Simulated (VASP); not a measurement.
Output of a VASP run:

OUTCAR:
```
 ion  position               nearest neighbor table
   1  0.000  0.000  0.000-   5 3.31   4 3.31   4 3.31   5 3.31   4 3.31   5 3.31   5 3.31   4 3.31
  LATTYP: Found a body centered tetragonal cell.
 ALAT       =     4.2542300000
 C/A-ratio  =     2.3881454458
 Subroutine PRICEL returns:
 Original cell was already a primitive cell.
 Subroutine GETGRP returns: Found 16 space group operations
The static configuration has the point symmetry D_4h.
The dynamic configuration has the point symmetry D_4h.
The overall configuration has the point symmetry D_4h.
 Subroutine INISYM returns: Found 16 space group operations
 Subroutine IBZKPT returns following result:
 Found     18 irreducible k-points:

 Following reciprocal coordinates:
            Coordinates               Weight
  0.000000  0.000000  0.000000      1.000000
  0.200000 -0.000000  0.000000      8.000000
  0.400000 -0.000000  0.000000      8.000000
  0.200000  0.200000  0.000000      8.000000
  0.400000  0.200000  0.000000     16.000000
 -0.400000  0.200000 -0.000000     16.000000
 -0.200000  0.200000  0.000000      4.000000
  0.400000  0.400000  0.000000      8.000000
 -0.400000  0.400000  0.000000      4.000000
  0.200000  0.200000  0.200000      8.000000
 -0.200000  0.200000  0.200000      4.000000
 -0.400000  0.400000  0.200000      8.000000
 -0.200000  0.400000  0.200000      8.000000
 -0.400000 -0.400000  0.200000      8.000000
 -0.200000 -0.400000  0.200000      8.000000
 -0.200000 -0.200000  0.200000      2.000000
 -0.400000  0.400000  0.400000      4.000000
 -0.400000 -0.400000  0.400000      2.000000
   k-points           NKPTS =     18   k-points in BZ     NKDIM =     18   number of bands    NBANDS=     43
   number of dos      NEDOS =    301   number of ions     NIONS =      5
   total plane-waves  NPLWV =  46656
   dimension x,y,z NGX =    36 NGY =   36 NGZ =   36
   dimension x,y,z NGXF=    72 NGYF=   72 NGZF=   72
   ions per type =               1   2   2
   PREC   = accura    normal or accurate (medium, high low for compatibility)
   ISTART =      0    job   : 0-new  1-cont  2-samecut
   ICHARG =      2    charge: 1-file 2-atom 10-const
   ISPIN  =      2    spin polarized calculation?
   LNONCOLLINEAR =      F non collinear calculations
   LSORBIT =      F    spin-orbit coupling
   INIWAV =      1    electr: 0-lowe 1-rand  2-diag
   ENCUT  =  300.0 eV  22.05 Ry    4.70 a.u.   8.34  8.34  8.34*2*pi/ulx,y,z
   NELM   =    100;   NELMIN=  2; NELMDL= -5     # of ELM steps
   EDIFF  = 0.1E-05   stopping-criterion for ELM
   LREAL  =      F    real-space projection
   NLSPLINE    = F    spline interpolate recip. space projectors
   LMAXMIX     =    6 max onsite mixed and CHGCAR
   VOSKOWN=      0    Vosko Wilk Nusair interpolation
   EDIFFG = 0.1E-04   stopping-criterion for IOM
   NSW    =      0    number of steps for IOM
   NBLOCK =      1;   KBLOCK =      1    inner block; outer block
   IBRION =     -1    ionic relax: 0-MD 1-quasi-New 2-CG
   NFREE  =      0    steps in history (QN), initial steepest desc. (CG)
   ISIF   =      2    stress and relaxation
   ISYM   =      2    0-nonsym 1-usesym 2-fastsym
   TEIN   =    0.0    initial temperature
   TEBEG  =    0.0;   TEEND  =   0.0 temperature during run
   SMASS  =  -3.00    Nose mass-parameter (am)
   PSTRESS=    0.0 pullay stress
   NELECT =      66.0000    total number of electrons
   EFERMI =   0.00;   METHOD = LEGACY
   ISMEAR =     0;   SIGMA  =   0.05  broadening in eV -4-tet -1-fermi 0-gaus
   IALGO  =     38    algorithm
   LDIAG  =      T    sub-space diagonalisation (order eigenvalues)
   IMIX   =      4    mixing-type and parameters
     AMIX     =   0.40;   BMIX     =  1.00
     AMIX_MAG =   1.60;   BMIX_MAG =  1.00
     AMIN     =   0.10
   GGA     = PS    functional components
   VOSKOWN =     0    Vosko Wilk Nusair interpolation
   LHFCALC =     F    Hartree Fock is set to
   LHFONE  =     F    Hartree Fock one center treatment
   AEXX    =    0.0000 exact exchange contribution
...
```

OSZICAR:
```
...
DAV:   5    -0.370921557310E+02   -0.45141E+00   -0.45052E+00  5384   0.127E+01    0.404E+01
DAV:   6    -0.406001920900E+02   -0.35080E+01   -0.19760E+01  4209   0.553E+01    0.852E+01
DAV:   7    -0.392078849371E+02    0.13923E+01   -0.22401E+01  4727   0.547E+01    0.231E+01
DAV:   8    -0.380218622151E+02    0.11860E+01   -0.43064E+00  4399   0.321E+01    0.234E+01
DAV:   9    -0.603931890860E+02   -0.22371E+02   -0.62970E+01  4346   0.654E+01    0.121E+02
DAV:  10    -0.412639523503E+02    0.19129E+02   -0.51609E+00  4036   0.409E+01    0.627E+01
DAV:  11    -0.379820481218E+02    0.32819E+01   -0.40818E+00  4961   0.171E+01    0.156E+01
DAV:  12    -0.381552713649E+02   -0.17322E+00   -0.20022E-01  4648   0.295E+00    0.166E+01
DAV:  13    -0.379103179316E+02    0.24495E+00   -0.13025E-01  4745   0.605E+00    0.138E+01
DAV:  14    -0.379948829690E+02   -0.84565E-01   -0.61975E-02  4912   0.248E+00    0.146E+01
DAV:  15    -0.380586515860E+02   -0.63769E-01   -0.17505E-01  4573   0.379E+00    0.186E+01
DAV:  16    -0.379751271585E+02    0.83524E-01   -0.68172E-03  4524   0.166E+00    0.186E+01
DAV:  17    -0.376347887771E+02    0.34034E+00   -0.49810E-01  4166   0.623E+00    0.143E+01
DAV:  18    -0.378525489635E+02   -0.21776E+00   -0.21070E-01  4538   0.352E+00    0.111E+01
DAV:  19    -0.379230351300E+02   -0.70486E-01   -0.51626E-02  4907   0.306E+00    0.853E+00
DAV:  20    -0.379602920774E+02   -0.37257E-01   -0.11512E-02  5271   0.202E+00    0.667E+00
DAV:  21    -0.380043991317E+02   -0.44107E-01   -0.66243E-03  5028   0.181E+00    0.478E+00
DAV:  22    -0.380203691051E+02   -0.15970E-01   -0.40717E-03  5463   0.838E-01    0.384E+00
DAV:  23    -0.380237513168E+02   -0.33822E-02   -0.10445E-03  5381   0.357E-01    0.343E+00
DAV:  24    -0.380254425542E+02   -0.16912E-02   -0.15647E-03  4901   0.752E-01    0.277E+00
DAV:  25    -0.380339400665E+02   -0.84975E-02   -0.23863E-03  5085   0.101E+00    0.166E+00
DAV:  26    -0.380345794623E+02   -0.63940E-03   -0.77948E-04  5411   0.186E-01    0.154E+00
DAV:  27    -0.380341679764E+02    0.41149E-03   -0.16666E-04  4911   0.261E-01    0.148E+00
DAV:  28    -0.380333959760E+02    0.77200E-03   -0.85076E-04  4321   0.659E-01    0.103E+00
DAV:  29    -0.380325191380E+02    0.87684E-03   -0.15521E-03  4592   0.778E-01    0.539E-01
DAV:  30    -0.380323994259E+02    0.11971E-03   -0.63655E-04  5249   0.334E-01    0.394E-01
DAV:  31    -0.380323794861E+02    0.19940E-04   -0.14234E-04  5020   0.159E-01    0.335E-01
DAV:  32    -0.380322821984E+02    0.97288E-04   -0.27258E-05  4915   0.108E-01    0.284E-01
DAV:  33    -0.380321972602E+02    0.84938E-04   -0.39836E-05  4137   0.191E-01    0.230E-01
DAV:  34    -0.380321113174E+02    0.85943E-04   -0.29514E-05  4674   0.866E-02    0.203E-01
DAV:  35    -0.380320618341E+02    0.49483E-04   -0.28499E-05  4566   0.137E-01    0.174E-01
DAV:  36    -0.380319909791E+02    0.70855E-04   -0.30139E-05  4462   0.108E-01    0.154E-01
DAV:  37    -0.380319560654E+02    0.34914E-04   -0.16219E-05  4866   0.702E-02    0.122E-01
DAV:  38    -0.380319285271E+02    0.27538E-04   -0.11272E-05  4359   0.650E-02    0.104E-01
DAV:  39    -0.380318837320E+02    0.44795E-04   -0.28098E-05  4174   0.111E-01    0.733E-02
DAV:  40    -0.380318603522E+02    0.23380E-04   -0.22902E-05  4777   0.948E-02    0.425E-02
DAV:  41    -0.380318517317E+02    0.86205E-05   -0.24926E-05  4519   0.938E-02    0.234E-02
DAV:  42    -0.380318526528E+02   -0.92108E-06   -0.17314E-05  4735   0.310E-02    0.342E-02
DAV:  43    -0.380318529952E+02   -0.34243E-06   -0.34659E-06  2943   0.845E-03
   1 F= -.38031853E+02 E0= -.38029269E+02  d E =-.516771E-02  mag=     7.1741
```

File OUTCAR:
```
------------------------ aborting loop because EDIFF is reached ----------------------------------------
  FORCE on cell =-STRESS in cart. coord.  units (eV):
  Direction    XX          YY          ZZ          XY          YZ          ZX
  --------------------------------------------------------------------------------------
  Total       -2.0909720     -2.0909720     -1.7334497      0.0000000     -0.0000000      0.0000000
  in kB      -36.4388881    -36.4388881    -30.2084294      0.0000000     -0.0000000      0.0000000
  external PRESSURE =     -34.3620685 kB  Pullay stress =       0.0000000 kB
  volume of cell :       91.94
      direct lattice vectors                 reciprocal lattice vectors
    -2.127115000  2.127115000  5.079860000     0.000000000  0.235060164  0.098427909
     2.127115000 -2.127115000  5.079860000     0.235060164  0.000000000  0.098427909
     2.127115000  2.127115000 -5.079860000     0.235060164  0.235060164  0.000000000
 POSITION                                       TOTAL-FORCE (eV/Angst)
 -----------------------------------------------------------------------------------
      0.00000      0.00000      0.00000        -0.000000     -0.000000      0.000000
      0.00000      0.00000      6.29811         0.000000      0.000000      0.157018
      0.00000      0.00000      3.86161        -0.000000     -0.000000     -0.157018
      2.12711      0.00000      2.53993        -0.000000     -0.000000      0.000000
      0.00000      2.12711      2.53993        -0.000000     -0.000000      0.000000
 -----------------------------------------------------------------------------------
    total drift:                                0.000000      0.000000     -0.000000
  FREE ENERGIE OF THE ION-ELECTRON SYSTEM (eV)
  ---------------------------------------------------
  free  energy   TOTEN  =       -38.0318529952 eV

  energy  without entropy=      -38.0266852830  energy(sigma->0) =      -38.02926914

 total charge

# of ion       s       p       d       f       tot
--------------------------------------------------
    1        2.016   5.575   0.483   7.034  15.109
    2        1.109   1.253  10.076   0.000  12.438
    3        1.109   1.253  10.076   0.000  12.438
    4        0.486   0.557   8.558   0.000   9.601
    5        0.486   0.557   8.558   0.000   9.601
--------------------------------------------------
tot          5.205   9.196  37.751   7.034  59.187

 magnetization (x)

# of ion       s       p       d       f       tot
--------------------------------------------------
    1       -0.004  -0.063   0.100   6.786   6.818
    2       -0.004  -0.000   0.002   0.000  -0.002
    3       -0.004  -0.000   0.002   0.000  -0.002
    4       -0.002   0.003   0.026   0.000   0.027
    5       -0.002   0.003   0.026   0.000   0.027
--------------------------------------------------
tot         -0.016  -0.057   0.156   6.786   6.869
```
(Selected blocks of OUTCAR.)

File POSCAR:
```
Gd(GePd)2
1
   -2.1271150000     2.1271150000     5.0798600000
    2.1271150000    -2.1271150000     5.0798600000
    2.1271150000     2.1271150000    -5.0798600000
Gd Ge Pd
1 2 2
Direct
  0.0000000000   0.0000000000   0.0000000000
  0.6199100000   0.6199100000   0.0000000000
  0.3800900000   0.3800900000   0.0000000000
  0.2500000000   0.7500000000   0.5000000000
  0.7500000000   0.2500000000   0.5000000000
```

**Question.** Write an INCAR and KPOINTS that could have produced this output.

**Answer.** This is not unique; one that fits is the input of the run itself, PBEsol GGA, plane waves, VASP's PBE PAW potentials (set 64).

INCAR:
```
GGA = PS
LASPH = .TRUE.   # aspherical one-centre terms
ISMEAR = 0
EDIFF = 1E-6   # SCF stop (eV)
ALGO = Normal   # blocked Davidson
LMAXMIX = 6
SIGMA = 0.05   # width (eV)
LWAVE = .FALSE.
ISPIN = 2
PREC = Accurate
LORBIT = 11   # lm-projected
LCHARG = .FALSE.
ENCUT = 300   # plane-wave cut-off (eV)
ISIF = 2   # forces and stress, cell fixed
LREAL = .FALSE.   # projection in real space or not
SYSTEM = Gd(GePd)2
NELM = 100   # most electronic steps
```

File KPOINTS:
```
kpoints
0
Gamma
5 5 5
0 0 0
```

POTCAR, in this order: Gd Ge_d Pd (PBE.64 set). Program: vasp_std. The INCAR's line for the spin-polarised start is left out here.

At this cut-off the stress carries a Pulay error, which pulls relaxed volumes low. The run has a spin-polarised start.

The structure comes from a computed database's GdPd2Ge2 entry (I4/mmm); how it stands against other phases isn't given here. The cell was not relaxed at this level. The k-mesh is coarse (spacing up to 0.42 per Å, 2π included), so the numbers may not be converged in it.
